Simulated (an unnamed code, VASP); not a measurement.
# PbO2 in two plane-wave programs, part 2 of 2

Aim: how closely do two programs agree when they are given the same cell, functional and k mesh? The cell is taken from a series of runs on this material, whose earlier steps may have relaxed, scaled, displaced or heated it; both programs get it as it stands.

VASP 6.6.1 and the unnamed code.

So far: Starting point; the unnamed code: zone-centre phonons, PBE.

### 3. VASP: zone-centre phonons, PBE

Level of this step: PBE; plane waves and PAW (Pb_d, O) (VASP).

The same cell, functional, mesh and smearing now go to VASP, with its own data sets.

Lines of VASP's logs that name or quote its potential files are left out.

File INCAR:

```
SYSTEM = PbO2
PREC = Accurate
ENCUT = 600
EDIFF = 1E-08
NELM = 120
ISMEAR = 1
SIGMA = 0.15
LREAL = .FALSE.
ALGO = Normal
GGA = PE
NBANDS = 19
LORBIT = 11
LWAVE = .FALSE.
LCHARG = .FALSE.
ISIF = 2
IBRION = 8
LASPH = .TRUE.
GGA_COMPAT = .FALSE.
NELMDL = -8
KPAR = 2
```

File POSCAR:

```
PbO2
1.0
    3.2725003306      0.0000000000      0.0000000000
   -1.6362501653      2.8340684201      0.0000000000
    0.0000000000      0.0000000000     28.7000000000
Pb O
1 2
Direct
    0.3333333333      0.6666666667      0.3484320557
    0.6666666666      0.3333333334      0.3933859535
    0.6666666666      0.3333333334      0.3034781578
```

File KPOINTS:

```
Automatic mesh
0
Gamma
18 18 1
0 0 0
```

Potentials, in the order of the species: Pb_d and O (PBE family, release 64).

Launch:

```sh
$ mpirun -np 2 vasp_std
```

Numbers of over 12 decimals in the logs are rounded to 6 here.

The log of the run:

```text
[banner, memory and clock lines left out]
running    2 mpi-ranks, on    1 nodes
 distrk:  each k-point on    1 cores,    2 groups
 distr:  one band on    1 cores,    1 groups

 POSCAR found type information on POSCAR PbO
 POSCAR found :  2 types and       3 ions
 LDA part: xc-table for (Slater+PW92), standard interpolation
 POSCAR, INCAR and KPOINTS ok, starting setup
 FFT: planning ... GRIDC
 FFT: planning ... GRID_SOFT
 FFT: planning ... GRID
 WAVECAR not read
 entering main loop
       N       E                     dE             d eps       ncg     rms          rms(c)
DAV:   1     0.293810883154E+03    0.29381E+03   -0.11070E+04  1438   0.116E+03
DAV:   2     0.241668928904E+02   -0.26964E+03   -0.26166E+03  1960   0.302E+02
DAV:   3    -0.157349010046E+02   -0.39902E+02   -0.39144E+02  1710   0.137E+02
DAV:   4    -0.172010934451E+02   -0.14662E+01   -0.14562E+01  1956   0.378E+01
DAV:   5    -0.172335853434E+02   -0.32492E-01   -0.32488E-01  1731   0.499E+00
DAV:   6    -0.172351481500E+02   -0.15628E-02   -0.15628E-02  2108   0.117E+00
DAV:   7    -0.172351745175E+02   -0.26368E-04   -0.26367E-04  1864   0.103E-01
DAV:   8    -0.172351754727E+02   -0.95520E-06   -0.95509E-06  2146   0.191E-02    0.909E+00
DAV:   9    -0.146474564004E+02    0.25877E+01   -0.15112E+01  2221   0.445E+01    0.361E+00
DAV:  10    -0.145735597409E+02    0.73897E-01   -0.87745E-01  1565   0.102E+01    0.194E+00
DAV:  11    -0.145557854739E+02    0.17774E-01   -0.33725E-01  1856   0.496E+00    0.759E-01
DAV:  12    -0.145465490773E+02    0.92364E-02   -0.34782E-02  2097   0.228E+00    0.225E-01
DAV:  13    -0.145476430772E+02   -0.10940E-02   -0.73457E-03  1769   0.601E-01    0.744E-02
DAV:  14    -0.145477652132E+02   -0.12214E-03   -0.25797E-04  1818   0.139E-01    0.338E-02
[...]
DAV:  21    -0.145481935988E+02   -0.90271E-06   -0.39279E-08  1536   0.920E-04    0.217E-04
DAV:  22    -0.145481940104E+02   -0.41160E-06   -0.39333E-08  1450   0.987E-04    0.336E-04
DAV:  23    -0.145481944873E+02   -0.47686E-06   -0.21988E-08  1482   0.122E-03    0.181E-04
DAV:  24    -0.145481946431E+02   -0.15580E-06   -0.21663E-09  1464   0.558E-04    0.603E-05
DAV:  25    -0.145481948167E+02   -0.17366E-06   -0.19550E-09  1174   0.360E-04    0.284E-05
DAV:  26    -0.145481948423E+02   -0.25595E-07    0.66626E-12  1539   0.124E-04    0.150E-05
DAV:  27    -0.145481948856E+02   -0.43312E-07   -0.98560E-11  1367   0.111E-04    0.823E-06
DAV:  28    -0.145481948919E+02   -0.62146E-08    0.13175E-10  1424   0.737E-05
   1 F= -.14548195E+02 E0= -.14550136E+02  d E =0.582223E-02
 Linear response reoptimize wavefunctions to high precision
DAV:   1    -0.145481948992E+02   -0.73910E-08    0.12278E-10  1214   0.541E-05
DAV:   2    -0.145481948993E+02   -0.12733E-10    0.13155E-10  1435   0.185E-05
 Linear response DOF=           4
 Linear response progress:
  Degree of freedom:   1/  4
       N       E                     dE             d eps       ncg     rms          rms(c)
RMM:   1    -0.313252210529E+00   -0.31325E+00    0.57958E-02  8200   0.655E+00
RMM:   2    -0.315056629831E+00   -0.18044E-02   -0.26110E-02  9783   0.155E+00    0.889E-02
RMM:   3    -0.314824725361E+00    0.23190E-03   -0.26548E-03 10663   0.427E-01    0.500E-02
RMM:   4    -0.314077056593E+00    0.74767E-03   -0.29867E-04 10826   0.152E-01    0.118E-02
RMM:   5    -0.313937836521E+00    0.13922E-03   -0.37606E-05 11018   0.545E-02    0.476E-03
RMM:   6    -0.313929611627E+00    0.82249E-05   -0.72538E-06 11277   0.238E-02    0.117E-03
RMM:   7    -0.313938633526E+00   -0.90219E-05   -0.17574E-06 11534   0.102E-02    0.602E-04
RMM:   8    -0.313948071702E+00   -0.94382E-05   -0.55072E-07 11457   0.480E-03    0.711E-05
RMM:   9    -0.313946832948E+00    0.12388E-05   -0.54936E-08 11852   0.204E-03    0.400E-05
RMM:  10    -0.313947228230E+00   -0.39528E-06   -0.27784E-08 11736   0.104E-03    0.167E-05
RMM:  11    -0.313947154250E+00    0.73980E-07   -0.64672E-08 11872   0.598E-04    0.757E-06
RMM:  12    -0.313947215714E+00   -0.61463E-07   -0.11621E-08 11989   0.373E-04    0.639E-06
RMM:  13    -0.313947346387E+00   -0.13067E-06   -0.50037E-08 11909   0.267E-04    0.111E-06
RMM:  14    -0.313947341319E+00    0.50673E-08   -0.37155E-08 11901   0.205E-04    0.182E-06
 first order change of Fermi-energy   0.24646E-04
 force on displaced ion       1 direction 1 :  -7.572  -0.000   0.000
 Linear response progress:
  Degree of freedom:   2/  4
       N       E                     dE             d eps       ncg     rms          rms(c)
RMM:   1    -0.388787262268E+00   -0.38879E+00    0.12293E-01  1956   0.695E+00
RMM:   2    -0.385829118549E+00    0.29581E-02   -0.25364E-02  2214   0.157E+00    0.144E-01
RMM:   3    -0.384509964985E+00    0.13192E-02   -0.38698E-03  2556   0.543E-01    0.828E-02
RMM:   4    -0.383040980956E+00    0.14690E-02   -0.12311E-03  2441   0.254E-01    0.244E-02
RMM:   5    -0.382992969139E+00    0.48012E-04   -0.44455E-05  2503   0.930E-02    0.202E-02
RMM:   6    -0.382926526646E+00    0.66442E-04   -0.44153E-05  2521   0.518E-02    0.218E-02
RMM:   7    -0.382998131385E+00   -0.71605E-04    0.45689E-07  2551   0.326E-02    0.263E-03
RMM:   8    -0.382989258550E+00    0.88728E-05   -0.42232E-06  2524   0.143E-02    0.160E-03
RMM:   9    -0.382993517512E+00   -0.42590E-05   -0.17600E-06  2601   0.885E-03    0.687E-04
RMM:  10    -0.382997282759E+00   -0.37652E-05   -0.15873E-08  2653   0.401E-03    0.387E-04
RMM:  11    -0.383000962801E+00   -0.36800E-05   -0.71039E-07  2588   0.286E-03    0.349E-04
RMM:  13    -0.382999095871E+00    0.95514E-06   -0.34252E-07  2744   0.970E-04    0.834E-05
RMM:  14    -0.383000266117E+00   -0.11702E-05   -0.15008E-07  2679   0.733E-04    0.677E-05
RMM:  16    -0.382999669104E+00    0.40475E-06   -0.68135E-08  2737   0.380E-04    0.137E-05
RMM:  17    -0.382999691592E+00   -0.22488E-07   -0.91700E-08  2791   0.277E-04    0.139E-05
RMM:  18    -0.382999805102E+00   -0.11351E-06   -0.49797E-08  2689   0.257E-04    0.229E-06
RMM:  19    -0.382999827222E+00   -0.22120E-07   -0.86259E-08  2787   0.225E-04    0.156E-06
RMM:  20    -0.382999814030E+00    0.13192E-07   -0.81311E-08  2699   0.206E-04    0.930E-07
RMM:  21    -0.382999807418E+00    0.66114E-08   -0.74670E-08  2620   0.193E-04    0.595E-07
 first order change of Fermi-energy  -0.70855E-03
 force on displaced ion       1 direction 3 :  -0.000   0.000 -17.213
 Linear response progress:
  Degree of freedom:   3/  4
       N       E                     dE             d eps       ncg     rms          rms(c)
RMM:   1    -0.360844516244E+00   -0.36084E+00    0.27987E-01 14031   0.391E+00
RMM:   2    -0.356837511690E+00    0.40070E-02   -0.97575E-03  9706   0.906E-01    0.169E-01
RMM:   3    -0.357878948211E+00   -0.10414E-02   -0.18679E-03 10550   0.401E-01    0.913E-02
RMM:   4    -0.359222847690E+00   -0.13439E-02   -0.43475E-04  9486   0.168E-01    0.130E-02
RMM:   5    -0.359142854301E+00    0.79993E-04   -0.81563E-05 11537   0.748E-02    0.468E-03
RMM:   6    -0.359137153651E+00    0.57006E-05   -0.15904E-05 11649   0.292E-02    0.356E-03
RMM:   7    -0.359140672852E+00   -0.35192E-05   -0.33084E-06 12202   0.126E-02    0.904E-04
RMM:   8    -0.359154944515E+00   -0.14272E-04   -0.62249E-07 11339   0.493E-03    0.277E-04
RMM:   9    -0.359156092909E+00   -0.11484E-05   -0.10752E-07 12277   0.205E-03    0.714E-05
RMM:  10    -0.359156432565E+00   -0.33966E-06   -0.76170E-09 12460   0.876E-04    0.346E-05
RMM:  11    -0.359156268540E+00    0.16402E-06   -0.39463E-08 12021   0.439E-04    0.102E-05
RMM:  12    -0.359156419428E+00   -0.15089E-06   -0.21521E-08 12739   0.219E-04    0.393E-06
RMM:  13    -0.359156429584E+00   -0.10157E-07   -0.86089E-09 12721   0.118E-04    0.123E-06
RMM:  14    -0.359156430002E+00   -0.41723E-09   -0.27765E-08 12110   0.802E-05    0.845E-07
 first order change of Fermi-energy  -0.95116E-04
 force on displaced ion       2 direction 1 :  -1.637  -0.001  -0.001
 Linear response progress:
  Degree of freedom:   4/  4
       N       E                     dE             d eps       ncg     rms          rms(c)
RMM:   1    -0.401027945323E+00   -0.40103E+00    0.24905E-01  2857   0.414E+00
RMM:   2    -0.395855694646E+00    0.51723E-02   -0.10431E-02  2278   0.851E-01    0.175E-01
RMM:   3    -0.396414000230E+00   -0.55831E-03   -0.29374E-03  2454   0.426E-01    0.108E-01
RMM:   4    -0.396608842274E+00   -0.19484E-03   -0.67781E-04  2648   0.216E-01    0.124E-01
RMM:   5    -0.396810872529E+00   -0.20203E-03   -0.30191E-04  2446   0.129E-01    0.277E-02
RMM:   6    -0.397094078085E+00   -0.28321E-03   -0.13062E-04  2647   0.775E-02    0.871E-03
RMM:   7    -0.397004624320E+00    0.89454E-04   -0.14628E-05  2353   0.323E-02    0.475E-03
RMM:   8    -0.396983644098E+00    0.20980E-04   -0.26200E-06  2629   0.125E-02    0.112E-03
RMM:   9    -0.396983444578E+00    0.19952E-06   -0.76902E-07  2472   0.581E-03    0.667E-04
RMM:  10    -0.396968558740E+00    0.14886E-04   -0.52149E-07  2571   0.345E-03    0.421E-04
RMM:  11    -0.396961541272E+00    0.70175E-05   -0.37402E-07  2457   0.245E-03    0.196E-04
RMM:  12    -0.396957461374E+00    0.40799E-05   -0.27896E-07  2744   0.156E-03    0.140E-04
RMM:  13    -0.396956145929E+00    0.13154E-05   -0.55287E-09  2708   0.830E-04    0.745E-05
RMM:  14    -0.396954971960E+00    0.11740E-05   -0.31551E-07  2740   0.666E-04    0.770E-05
RMM:  15    -0.396954808197E+00    0.16376E-06   -0.67374E-08  2745   0.393E-04    0.200E-05
RMM:  16    -0.396954518580E+00    0.28962E-06   -0.55130E-08  2697   0.253E-04    0.153E-05
RMM:  17    -0.396954401494E+00    0.11709E-06   -0.70559E-08  2761   0.200E-04    0.893E-06
RMM:  18    -0.396954315104E+00    0.86391E-07   -0.68921E-08  2798   0.163E-04    0.462E-06
RMM:  19    -0.396954276941E+00    0.38163E-07   -0.89286E-08  2758   0.144E-04    0.202E-06
RMM:  20    -0.396954268972E+00    0.79688E-08   -0.63407E-08  2748   0.120E-04    0.192E-06
 first order change of Fermi-energy  -0.17053E+01
 force on displaced ion       2 direction 3 :  -0.000  -0.000 -12.471
 Linear response finished
```

Hardware: 2 MPI ranks of Intel Xeon 6975P-C (Granite Rapids), shared host.

Parts of OUTCAR (step 3):

```text
ion  position               nearest neighbor table
   1  0.333  0.667  0.348-   2 2.29   2 2.29   2 2.29   3 2.29   3 2.29   3 2.29
   2  0.667  0.333  0.393-   1 2.29   1 2.29   1 2.29
   3  0.667  0.333  0.303-   1 2.29   1 2.29   1 2.29

  LATTYP: Found a hexagonal cell.
 ALAT       =     3.2725003306
 C/A-ratio  =     8.7700525900

 Subroutine GETGRP returns: Found 12 space group operations
 (whereof  6 operations were pure point group operations)

The static configuration has the point symmetry C_3v.
 The point group associated with its full space group is D_3h.

 Found     37 irreducible k-points:

   k-points           NKPTS =     37   k-points in BZ     NKDIM =     37   number of bands    NBANDS=     19

   dimension x,y,z NGX =    28 NGY =   28 NGZ =  240
   dimension x,y,z NGXF=    56 NGYF=   56 NGZF=  480

   ENCUT  =  600.0 eV  44.10 Ry    6.64 a.u.   6.54  6.54 57.32*2*pi/ulx,y,z

   NELECT =      26.0000    total number of electrons

 k-points in reciprocal lattice and weights: Automatic mesh
   0.00000000  0.00000000  0.00000000       0.003
   0.05555556  0.00000000  0.00000000       0.019
   0.11111111  0.00000000  0.00000000       0.019
   0.16666667 -0.00000000  0.00000000       0.019
   0.22222222  0.00000000  0.00000000       0.019
   0.27777778  0.00000000  0.00000000       0.019
   0.33333333  0.00000000  0.00000000       0.019
   0.38888889  0.00000000  0.00000000       0.019
   0.44444444  0.00000000  0.00000000       0.019
[...]
0.33333333  0.27777778  0.00000000       0.037
   0.33333333  0.33333333  0.00000000       0.006

 average (electrostatic) potential at core
       1-102.4742       2 -80.3558       3 -80.3558

  Total        0.0592765      0.0592765      0.0151966      0.0000000      0.0000000      0.0000000
  in kB        0.3567973      0.3567973      0.0914712      0.0000000      0.0000000      0.0000000
  external PRESSURE =       0.2683553 kB  Pullay stress =       0.0000000 kB

  energy-cutoff  :      600.00
  volume of cell :      266.18
      direct lattice vectors                 reciprocal lattice vectors
     3.272500331  0.000000000  0.000000000     0.305576745  0.176424816  0.000000000
    -1.636250165  2.834068420  0.000000000     0.000000000  0.352849632  0.000000000
     0.000000000  0.000000000 28.700000000     0.000000000  0.000000000  0.034843206

 POSITION                                       TOTAL-FORCE (eV/Angst)
 -----------------------------------------------------------------------------------
     -0.00000      1.88938     10.00000         0.000000     -0.000000      0.000000
      1.63625      0.94469     11.29018         0.000000      0.000000      0.035682
      1.63625      0.94469      8.70982        -0.000000     -0.000000     -0.035682
 -----------------------------------------------------------------------------------
    total drift:                                0.000001     -0.000000     -0.000097

 Eigenvectors and eigenvalues of the dynamical matrix
 ----------------------------------------------------

   1 f  =   15.793094 THz    99.230937 2PiTHz  526.800914 cm-1    65.314960 meV
             X         Y         Z           dx          dy          dz
     -0.000000  1.889379 10.000000     0.000000   -0.000000    0.000000
      1.636250  0.944689 11.290177    -0.000000    0.000000   -0.707107
      1.636250  0.944689  8.709823    -0.000000    0.000000    0.707107

   2 f  =   12.323037 THz    77.427925 2PiTHz  411.052268 cm-1    50.963963 meV
             X         Y         Z           dx          dy          dz
     -0.000000  1.889379 10.000000     0.000000   -0.000000    0.365648
      1.636250  0.944689 11.290177    -0.000000    0.000000   -0.658142
      1.636250  0.944689  8.709823    -0.000000    0.000000   -0.658142

   3 f  =    8.161174 THz    51.278166 2PiTHz  272.227447 cm-1    33.751887 meV
             X         Y         Z           dx          dy          dz
     -0.000000  1.889379 10.000000     0.366181   -0.000001    0.000000
      1.636250  0.944689 11.290177    -0.657994    0.000002   -0.000000
      1.636250  0.944689  8.709823    -0.657994    0.000002    0.000000

   4 f  =    8.161174 THz    51.278166 2PiTHz  272.227447 cm-1    33.751887 meV
             X         Y         Z           dx          dy          dz
     -0.000000  1.889379 10.000000    -0.000001   -0.366181   -0.000000
      1.636250  0.944689 11.290177     0.000002    0.657994    0.000000
      1.636250  0.944689  8.709823     0.000002    0.657994    0.000000

   5 f/i=    0.001458 THz     0.009162 2PiTHz    0.048639 cm-1     0.006030 meV
             X         Y         Z           dx          dy          dz
     -0.000000  1.889379 10.000000    -0.000000   -0.000000    0.930753
      1.636250  0.944689 11.290177    -0.000000   -0.000000    0.258552
      1.636250  0.944689  8.709823    -0.000000   -0.000000    0.258552

   6 f/i=    0.003709 THz     0.023305 2PiTHz    0.123721 cm-1     0.015340 meV
             X         Y         Z           dx          dy          dz
     -0.000000  1.889379 10.000000    -0.909158    0.198351   -0.000000
      1.636250  0.944689 11.290177    -0.252979    0.055192   -0.000000
      1.636250  0.944689  8.709823    -0.252979    0.055192   -0.000000

   7 f/i=    0.003709 THz     0.023305 2PiTHz    0.123721 cm-1     0.015340 meV
             X         Y         Z           dx          dy          dz
     -0.000000  1.889379 10.000000    -0.198351   -0.909158   -0.000000
      1.636250  0.944689 11.290177    -0.055192   -0.252979   -0.000000
      1.636250  0.944689  8.709823    -0.055192   -0.252979   -0.000000

   8 f/i=    2.767918 THz    17.391343 2PiTHz   92.327816 cm-1    11.447185 meV
             X         Y         Z           dx          dy          dz
     -0.000000  1.889379 10.000000    -0.000000    0.000000   -0.000000
      1.636250  0.944689 11.290177     0.000017    0.707107   -0.000000
      1.636250  0.944689  8.709823    -0.000017   -0.707107   -0.000000

   9 f/i=    2.767918 THz    17.391343 2PiTHz   92.327816 cm-1    11.447185 meV
             X         Y         Z           dx          dy          dz
     -0.000000  1.889379 10.000000     0.000000    0.000000   -0.000000
      1.636250  0.944689 11.290177     0.707107   -0.000017   -0.000000
      1.636250  0.944689  8.709823    -0.707107    0.000017   -0.000000

 ELASTIC MODULI CONTR FROM IONIC RELAXATION (kBar)
 Direction    XX          YY          ZZ          XY          YZ          ZX
 --------------------------------------------------------------------------------
 XX         -18.8931     -2.3737    -58.8220      0.0000     -0.0000      0.0000
 YY          -2.3737    -18.8931    -58.8220     -0.0000      0.0000      0.0000
 ZZ         -58.8220    -58.8220   -325.3917     -0.0000      0.0000      0.0000
 XY           0.0000     -0.0000     -0.0000     -8.2597     -0.0000      0.0000
 YZ          -0.0000      0.0000      0.0000     -0.0000      0.0000     -0.0000
 ZX           0.0000      0.0000      0.0000      0.0000     -0.0000      0.0000
 --------------------------------------------------------------------------------
```

### 4. Comparison

Known differences besides the potentials themselves: the unnamed code cuts the interaction across the vacuum, VASP repeats the sheet without a dipole correction; the cutoff is 420 eV in the unnamed code and 600 eV in VASP. Total energies have different zeros and are not compared.

Compared:

| quantity | unnamed code | VASP | difference |
| --- | --- | --- | --- |
| optical mode 1 to 2 (imaginary, printed as negative) (cm⁻¹) | -102.2 | -92.3 | -9.8 |
| optical mode 3 to 4 (cm⁻¹) | 268.3 | 272.2 | -1.43 % |
| optical mode 5 (cm⁻¹) | 411.7 | 411.1 | +0.17 % |
| optical mode 6 (cm⁻¹) | 528.6 | 526.8 | +0.34 % |

Modes are paired by rising frequency, not by their patterns, so a pair may set unlike modes beside each other; they are those without the splitting of longitudinal modes. Where the cell holds vacuum, a pressure given here is an average over it and none of the material.

### 5. Outcome

```json
{
 "r.m.s. difference of the optical zone-centre modes, each program's sorted by frequency (zone-centre phonons, PBE)": "6.2 cm⁻¹",
 "difference in optical mode 3 to 4 (zone-centre phonons, PBE)": "-1.4 %"
}
```

**Reading.** The r.m.s. difference of the optical zone-centre modes, each program's sorted by frequency is 6.2 cm⁻¹ (zone-centre phonons, PBE). Among the rows given in per cent, the largest difference of the zone-centre phonons, PBE pair is in optical mode 3 to 4, -1.4 %. What causes the difference of the zone-centre phonons, PBE pair stays open here. How closely two codes agree says nothing of how well the functional describes the real material.

[Lines on the potential files, build, host, timing and source positions are cut from VASP's logs without a mark.]

[Logs are printed without paths, hosts, clocks, repeated set-up lines and the standing remarks that a program may print on its own settings, such as how far it seeks lower states.]

[Hosts, paths, dates, database ids (printed as entryN), source tags and the programs' standing remarks are cut or masked in the printed files.]

[VASP runs that did not converge can be left out without a line of their own.]
